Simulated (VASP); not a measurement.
# Na2MgPb in VASP: a series of runs

One slab, Na2MgPb, is run at these levels: PBE; tasks: single point.

Program: VASP 6.6.1. These are calculated values, not measurements. Logs are shortened: lines on timing, memory, paths and dates and some standing lists are left out, and cuts for length are marked.

### Step 1. The slab as given

The cell holds a slab with vacuum, 8 atoms: a = 5.190 Å, b = 5.157 Å, c = 21.295 Å, α = 90.00°, β = 90.00°, γ = 119.80°.

The cell was built by a generator and needn't be a form met in nature.

### Step 2. Single point, PBE

The input, INCAR:

```
SYSTEM = Na2MgPb
ALGO     = Fast           ! electronic algorithm
EDIFF    = 1E-6           ! SCF threshold, eV
ENCUT    = 520            ! plane-wave cutoff, eV
GGA      = PE             ! functional
ISIF     = 2              ! what is computed and relaxed
ISMEAR   = -1             ! smearing method
LASPH    = .True.         ! aspherical terms in the spheres
LCHARG   = .False.        ! write CHGCAR
LREAL    = .False.        ! projectors in reciprocal space
LWAVE    = .False.        ! write WAVECAR
NBANDS   = 40             ! bands
NELM     = 60             ! most SCF steps
PREC     = Accurate       ! precision mode
SIGMA    = 0.1            ! smearing width, eV
```

The input, KPOINTS:

```
k-points
0
Gamma
  3 3 1
  0 0 0
```

The input, POSCAR:

```
Na2MgPb
1.0
   -5.1903790000      0.0000000000      0.0000000000
    2.5626450000      4.4754700000      0.0000000000
    0.0000000000      0.0000000000    -21.2950860000
Na Mg Pb
4 2 2
Direct
    0.3263915304      0.6417692443      0.7187875644
    0.6757595261      0.3468916114      0.9599829275
    0.3610761319      0.6778984107      0.5501981067
    0.6361094713      0.3208049657      0.7941954308
    0.0436739848      0.9888831787      0.8874614078
    0.9949843304      0.0451595028      0.6242432644
    0.3081317179      0.6617383202      0.8715782129
    0.6802703290      0.3262128894      0.6333737746
```

Potentials or basis: VASP PAW PBE potentials, release 64 (Na_pv, Mg, Pb_d).

On the command line:

```bash
cat potpaw_PBE.64/Na_pv/POTCAR potpaw_PBE.64/Mg/POTCAR potpaw_PBE.64/Pb_d/POTCAR > POTCAR
mpirun -np 1 vasp_std > vasp.out
```

OUTCAR:

```text
SYSTEM = Na2MgPb
   EDIFF = 1E-6
   ENCUT = 520
   GGA = PE
   ISIF = 2
   ISMEAR = -1
   LASPH = .True.
   LREAL = .False.
   NELM = 60
   PREC = Accurate

 ion  position               nearest neighbor table
   1  0.326  0.642  0.719-   7 3.26   8 3.43
   2  0.676  0.347  0.960-   7 3.41
   3  0.361  0.678  0.550-   8 3.40
   4  0.636  0.321  0.794-   7 3.38   7 3.42   8 3.43   7 3.45
   5  0.044  0.989  0.887-   7 2.67   7 3.05   7 3.34
   6  0.995  0.045  0.624-   8 2.68   8 3.11   8 3.23
   7  0.308  0.662  0.872-   5 2.67   5 3.05   1 3.26   5 3.34   4 3.38   2 3.41   4 3.42   4 3.45

   8  0.680  0.326  0.633-   6 2.68   6 3.11   6 3.23   3 3.40   4 3.43   1 3.43

  Warning from LATTYP: Monoclinic adjustment (A1->A3, A2->A1, A3->A2)!
  Warning from LATTYP: Got some problem with cell dimensions!
  Tried to take original basis but could not verify dimensions!
  LATTYP: Found a simple monoclinic cell.
 ALAT       =     5.1572261068
 B/A-ratio  =     4.1291743970
 C/A-ratio  =     1.0063309917
 COS(beta)  =    -0.4967569707

  Lattice vectors:

 A1 = (   2.5626450000,   4.4754700000,   0.0000000000)
 A2 = (   0.0000000000,   0.0000000000,  21.2950860000)
 A3 = (   2.6277340000,  -4.4754700000,   0.0000000000)

Analysis of symmetry for initial positions (statically):
=====================================================================
 Subroutine PRICEL returns:
 Original cell was already a primitive cell.

 Routine SETGRP: Setting up the symmetry group for a
 simple monoclinic supercell.

 Subroutine GETGRP returns: Found  1 space group operations
 (whereof  1 operations were pure point group operations)
 out of a pool of  4 trial point group operations.

The static configuration has the point symmetry C_1 .

Analysis of symmetry for dynamics (positions and initial velocities):
=====================================================================
 Subroutine PRICEL returns:
 Original cell was already a primitive cell.

 Routine SETGRP: Setting up the symmetry group for a
 simple monoclinic supercell.

 Subroutine GETGRP returns: Found  1 space group operations
 (whereof  1 operations were pure point group operations)
 out of a pool of  4 trial point group operations.

The dynamic configuration has the point symmetry C_1 .

 Subroutine INISYM returns: Found  1 space group operations
 (whereof  1 operations are pure point group operations),
 and found     1 'primitive' translations

----------------------------------------------------------------------------------------

                                     Primitive cell

  volume of cell :     494.6718

  direct lattice vectors                    reciprocal lattice vectors
    -5.190379000  0.000000000  0.000000000    -0.192664158  0.110319104  0.000000000
     2.562645000  4.475470000  0.000000000     0.000000000  0.223440220  0.000000000
     0.000000000  0.000000000-21.295086000     0.000000000  0.000000000 -0.046959190

  length of vectors
     5.190379000  5.157226107 21.295086000     0.222013023  0.223440220  0.046959190

  position of ions in fractional coordinates (direct lattice)
     0.326391530  0.641769244  0.718787564
     0.675759526  0.346891611  0.959982928
     0.361076132  0.677898411  0.550198107
     0.636109471  0.320804966  0.794195431
     0.043673985  0.988883179  0.887461408
     0.994984330  0.045159503  0.624243264
     0.308131718  0.661738320  0.871578213
     0.680270329  0.326212889  0.633373775

  ion indices of the primitive-cell ions
   primitive index   ion index
                 1           1
                 2           2
                 3           3
                 4           4
                 5           5
                 6           6
                 7           7
                 8           8

----------------------------------------------------------------------------------------

 KPOINTS: k-points

Automatic generation of k-mesh.
 Grid dimensions read from file:
 generate k-points for:    3    3    1

 Generating k-lattice:

  Cartesian coordinates                     Fractional coordinates (reciprocal lattice)
    -0.064221386  0.036773035  0.000000000     0.333333333  0.000000000  0.000000000
     0.000000000  0.074480073  0.000000000     0.000000000  0.333333333  0.000000000
     0.000000000  0.000000000 -0.046959190     0.000000000  0.000000000  1.000000000

  Length of vectors
     0.074004341  0.074480073  0.046959190

  Shift w.r.t. Gamma in fractional coordinates (k-lattice)
     0.000000000  0.000000000  0.000000000

 Subroutine IBZKPT returns following result:
 ===========================================

 Found      5 irreducible k-points:

 Following reciprocal coordinates:
            Coordinates               Weight
  0.000000  0.000000  0.000000      1.000000
  0.333333  0.000000  0.000000      2.000000
  0.000000  0.333333  0.000000      2.000000
  0.333333  0.333333  0.000000      2.000000
 -0.333333  0.333333  0.000000      2.000000
   k-points           NKPTS =      5   k-points in BZ     NKDIM =      5   number of bands    NBANDS=     40
   number of dos      NEDOS =    301   number of ions     NIONS =      8
   total plane-waves  NPLWV = 256000
   dimension x,y,z NGX =    40 NGY =   40 NGZ =  160
   dimension x,y,z NGXF=    80 NGYF=   80 NGZF=  320
   ions per type =               4   2   2
   NGX,Y,Z   is equivalent  to a cutoff of  12.81, 12.89, 12.49 a.u.
   NGXF,Y,Z  is equivalent  to a cutoff of  25.62, 25.79, 24.98 a.u.
 SYSTEM =  Na2MgPb
   PREC   = accura    normal or accurate (medium, high low for compatibility)
   ISTART =      0    job   : 0-new  1-cont  2-samecut
   ICHARG =      2    charge: 1-file 2-atom 10-const
   ISPIN  =      1    spin polarized calculation?
   LNONCOLLINEAR =      F non collinear calculations
   LSORBIT =      F    spin-orbit coupling
   LASPH  =      T    aspherical Exc in radial PAW
   ENCUT  =  520.0 eV  38.22 Ry    6.18 a.u.   9.65  9.59 39.59*2*pi/ulx,y,z
   NELM   =     60;   NELMIN=  2; NELMDL= -5     # of ELM steps
   EDIFF  = 0.1E-05   stopping-criterion for ELM
   LREAL  =      F    real-space projection
[... 7 lines left out ...]
   TEBEG  =    0.0;   TEEND  =   0.0 temperature during run
   PSTRESS=    0.0 pullay stress
   NELECT =      60.0000    total number of electrons
   NUPDOWN=      -1.0000    fix difference up-down
   EMIN   =  10.00;   EMAX   =-10.00  energy-range for DOS
   EFERMI =   0.00;   METHOD = LEGACY
   ISMEAR =    -1;   SIGMA  =   0.10  broadening in eV -4-tet -1-fermi 0-gaus
   EFERMI_NEDOS =   21; number of points for ismear=-14 and -15
   IALGO  =     68    algorithm
   IMIX   =      4    mixing-type and parameters
     AMIX     =   0.40;   BMIX     =  1.00
     AMIX_MAG =   1.60;   BMIX_MAG =  1.00
  volume/ion in A,a.u.               =      61.83       417.28
  Fermi-wavevector in a.u.,A,eV,Ry     =   0.810375  1.531387  8.935057  0.656708
  Thomas-Fermi vector in A             =   1.919539
   LORBIT       =      0    0 simple, 1 ext, 2 COOP (PROOUT), +10 PAW based schemes
   GGA     = PE    functional components
   LHFCALC =     F    Hartree Fock is set to
   AEXX    =    0.0000 exact exchange contribution
   IVDW    =     0    specifies the selected vdW correction
   LEPSILON=     F    determine dielectric tensor
   LRPA    =     F    only Hartree local field effects (RPA)
 non-spin polarized calculation
 RMM-DIIS sequential band-by-band and
  energy-cutoff  :      520.00
  volume of cell :      494.67
 maximum number of plane-waves:     13383
 NGX is ok and might be reduce to    40
   NGX = 19   NGY = 19   NGZ = 79

 number of electron      59.9999997 magnetization

 Free energy of the ion-electron system (eV)
  ---------------------------------------------------
  ext. energy  EPLUGINS =         0.00000000
  ---------------------------------------------------
  free energy    TOTEN  =       -14.87169726 eV

  energy without entropy =      -14.79517790  energy(sigma->0) =      -14.83343758

 E-fermi :   0.2232     XC(G=0):  -4.5265

 val. band max:       -0.1481343066   @ k =   0.0000   0.0000   0.0000
 cond. band min:       0.3308829032   @ k =   0.0000   0.0000   0.0000
 fundamental gap:      0.4790172098
 Fermi energy:         0.2231874796

 k-point     1 :       0.0000    0.0000    0.0000
  band No.  band energies     occupation
      1     -25.2945      2.00000
      2     -25.2507      2.00000
      3     -25.2442      2.00000
      4     -25.2020      2.00000
      5     -25.1582      2.00000
      6     -25.1493      2.00000
[... 32 lines left out ...]
     39       3.2095      0.00000
     40       3.3887      0.00000

 k-point     2 :       0.3333    0.0000    0.0000
  band No.  band energies     occupation
      1     -25.2945      2.00000
      2     -25.2510      2.00000
      3     -25.2444      2.00000
      4     -25.2020      2.00000
      5     -25.1586      2.00000
      6     -25.1494      2.00000
[... 32 lines left out ...]
     39       3.8196      0.00000
     40       4.4945      0.00000

 k-point     3 :       0.0000    0.3333    0.0000
  band No.  band energies     occupation
      1     -25.2945      2.00000
      2     -25.2512      2.00000
      3     -25.2443      2.00000
      4     -25.2020      2.00000
      5     -25.1585      2.00000
      6     -25.1496      2.00000
[... 32 lines left out ...]
     39       3.7633      0.00000
     40       4.5555      0.00000

 k-point     4 :       0.3333    0.3333    0.0000
  band No.  band energies     occupation
      1     -25.2944      2.00000
      2     -25.2511      2.00000
      3     -25.2446      2.00000
      4     -25.2019      2.00000
      5     -25.1586      2.00000
      6     -25.1497      2.00000
[... 32 lines left out ...]
     39       3.9816      0.00000
     40       4.3980      0.00000

 k-point     5 :      -0.3333    0.3333    0.0000
  band No.  band energies     occupation
      1     -25.2945      2.00000
      2     -25.2509      2.00000
      3     -25.2446      2.00000
      4     -25.2020      2.00000
      5     -25.1583      2.00000
      6     -25.1498      2.00000
[... 32 lines left out ...]
     39       3.7831      0.00000
     40       4.4666      0.00000

------------------------ aborting loop because EDIFF is reached ----------------------------------------

  FORCE on cell =-STRESS in cart. coord.  units (eV):
  Direction    XX          YY          ZZ          XY          YZ          ZX
  --------------------------------------------------------------------------------------
  -------------------------------------------------------------------------------------
  Total        1.2335877     -0.2096821     -0.2801694      1.6382025     -0.1855019     -0.2030680
  in kB        3.9954298     -0.6791329     -0.9074320      5.3059242     -0.6008163     -0.6577108
  external PRESSURE =       0.8029549 kB  Pullay stress =       0.0000000 kB

 VOLUME and BASIS-vectors are now :
 -----------------------------------------------------------------------------
  energy-cutoff  :      520.00
  volume of cell :      494.67
      direct lattice vectors                 reciprocal lattice vectors
    -5.190379000  0.000000000  0.000000000    -0.192664158  0.110319104  0.000000000
     2.562645000  4.475470000  0.000000000     0.000000000  0.223440220  0.000000000
     0.000000000  0.000000000-21.295086000     0.000000000  0.000000000 -0.046959190

 POSITION                                       TOTAL-FORCE (eV/Angst)
 -----------------------------------------------------------------------------------
     -0.04947      2.87222    -15.30664         0.075644      0.134901      0.183797
     -2.61849      1.55250    -20.44292        -0.061543     -0.062881      0.075008
     -0.13691      3.03391    -11.71652         0.089091      0.031697     -0.047653
     -2.47954      1.43575    -16.91246        -0.176597      0.019930     -0.013067
      2.30747      4.42572    -18.89857         1.192259      0.529503      0.118166
     -5.04862      0.20211    -13.29331        -1.066988     -0.735911     -0.109774
      0.09648      2.96159    -18.56033        -1.064500     -0.521533     -0.261162
     -2.69489      1.45996    -13.48775         1.012632      0.604294      0.054686
 -----------------------------------------------------------------------------------
    total drift:                               -0.000066      0.000066     -0.002200

  FREE ENERGIE OF THE ION-ELECTRON SYSTEM (eV)
  ---------------------------------------------------
  free  energy   TOTEN  =       -14.8716972623 eV

  energy  without entropy=      -14.7951779041  energy(sigma->0) =      -14.83343758
```

Run time: 2.4 min. Hardware: 1 thread of AMD EPYC 9R45 (Zen 5), shared host; peak memory 0.56 GiB.

Results:

* Free energy: -14.8717 eV
* Largest force: 1.310 eV/Å
* Band gap on the k mesh: none (metal or under the smearing width)

Forces in eV/Å, atoms in the order of the input:
```
Na   0.076  0.135  0.184
Na  -0.062 -0.063  0.075
Na   0.089  0.032 -0.048
Na  -0.177  0.020 -0.013
Mg   1.192  0.530  0.118
Mg  -1.067 -0.736 -0.110
Pb  -1.065 -0.522 -0.261
Pb   1.013  0.604  0.055
```

Caveat: the k mesh is coarse (spacing up to 0.47 Å⁻¹), so the values aren't converged. Spin-orbit coupling is left out, which matters for the levels of Pb.

### Step 3. Single point, PBE

The input, INCAR:

```
ALGO = Fast
EDIFF = 1E-6
ENCUT = 520
GGA = PE
ISIF = 2
ISMEAR = -1
LASPH = T
LCHARG = F
LREAL = F
LWAVE = F
NBANDS = 40
NELM = 100
PREC = Accurate
SIGMA = 0.1
```

The input, KPOINTS:

```
k-points
0
Gamma
  3 3 1
```

The input, POSCAR:

```
Na2MgPb
1.0
   -5.1903790000      0.0000000000      0.0000000000
    2.5626450000      4.4754700000      0.0000000000
    0.0000000000      0.0000000000    -21.2950860000
Na Mg Pb
4 2 2
Direct
    0.3152913284      0.6318118544      0.7215214815
    0.6667777412      0.3477630282      0.9601569113
    0.3626816140      0.6804485339      0.5524445875
    0.6233330519      0.3172779619      0.7994279525
    0.0618555471      0.9963458586      0.8874441268
    0.9711915560      0.0297474902      0.6248830834
    0.3111221944      0.6675236344      0.8704992786
    0.6814058124      0.3224767455      0.6332272150
```

Potentials or basis: VASP PAW PBE potentials, release 64 (Na_pv, Mg, Pb_d).

On the command line:

```bash
cat potpaw_PBE.64/Na_pv/POTCAR potpaw_PBE.64/Mg/POTCAR potpaw_PBE.64/Pb_d/POTCAR > POTCAR
mpirun -np 1 vasp_std > vasp.out
```

Wall time 2.3 min (1 thread of AMD EPYC 9R45 (Zen 5), shared host); peak memory 0.58 GiB.

Results (log left out):

```
Free energy            : -14.6368 eV
Largest force          : 1.703 eV/Å
Band gap on the k mesh : none (metal or under the smearing width)
```

Forces on the atoms (eV/Å):
```
Na   0.076  0.129  0.274
Na  -0.149  0.000  0.037
Na   0.148 -0.057  0.003
Na  -0.301  0.092  0.175
Mg   1.590  0.607  0.032
Mg  -1.488 -0.819 -0.115
Pb  -1.266 -0.744 -0.360
Pb   1.390  0.792 -0.047
```

Levels at points of the mesh, in eV from the Fermi level:
```csv
k point,band 27,band 28,band 29,band 30,band 31,band 32,band 33,band 34
"(0.00, 0.00, 0.00)",-0.85,-0.57,-0.35,0.13,0.14,0.24,0.79,1.15
```

Caveat: the k mesh is coarse (spacing up to 0.47 Å⁻¹), so the values aren't converged. The run has no spin-orbit coupling, so splittings on Pb are missing.

### Step 4. Single point, PBE

The input, INCAR:

```
PREC = Accurate ; ENCUT = 520
EDIFF = 1E-6 ; ISMEAR = -1
SIGMA = 0.1 ; LREAL = F
LASPH = T ; NELM = 100
ALGO = Fast ; ISIF = 2
LWAVE = F ; LCHARG = F
GGA = PE ; NBANDS = 40
```

The input, KPOINTS:

```
regular mesh
0
Gamma
  3 3 1
```

The input, POSCAR:

```
Na2MgPb
1.0
   -5.1903790000      0.0000000000      0.0000000000
    2.5626450000      4.4754700000      0.0000000000
    0.0000000000      0.0000000000    -21.2950860000
Na Mg Pb
4 2 2
Direct
    0.3049770157      0.6230950045      0.7238260508
    0.6589555356      0.3485687537      0.9602845464
    0.3635378797      0.6825886443      0.5545298573
    0.6127203102      0.3143828469      0.8041381941
    0.0745954645      0.0055991885      0.8874015348
    0.9524641508      0.0122693259      0.6255715990
    0.3142280935      0.6725613176      0.8695314966
    0.6820972019      0.3193653404      0.6330953535
```

On the command line:

```bash
cat potpaw_PBE.64/Na_pv/POTCAR potpaw_PBE.64/Mg/POTCAR potpaw_PBE.64/Pb_d/POTCAR > POTCAR
mpirun -np 1 vasp_std > vasp.out
```

Run time: 2.3 min. Hardware: 1 thread of AMD EPYC 9R45 (Zen 5), shared host; peak memory 0.58 GiB.

It converged, with:

```yaml
Free_energy: -14.4456 eV
Largest_force: 1.906 eV/Å
Band_gap_on_the_k_mesh: none (metal or under the smearing width)
```

Forces in eV/Å, atoms in the order of the input:
```
Na   0.076  0.115  0.361
Na  -0.224  0.064 -0.012
Na   0.211 -0.146  0.060
Na  -0.441  0.189  0.366
Mg   1.826  0.546 -0.044
Mg  -1.685 -0.809 -0.140
Pb  -1.295 -0.846 -0.480
Pb   1.531  0.887 -0.112
```

Levels at points of the mesh, in eV from the Fermi level:
| k point | band 26 | band 27 | band 28 | band 29 | band 30 | band 31 | band 32 | band 33 | band 34 | band 35 |
| --- | --- | --- | --- | --- | --- | --- | --- | --- | --- | --- |
| (0.00, 0.00, 0.00) | -1.88 | -0.83 | -0.64 | -0.33 | 0.13 | 0.16 | 0.29 | 0.77 | 1.23 | 2.02 |

Caveat: the k mesh is coarse (spacing up to 0.47 Å⁻¹), so the values aren't converged. The run has no spin-orbit coupling, so splittings on Pb are missing.
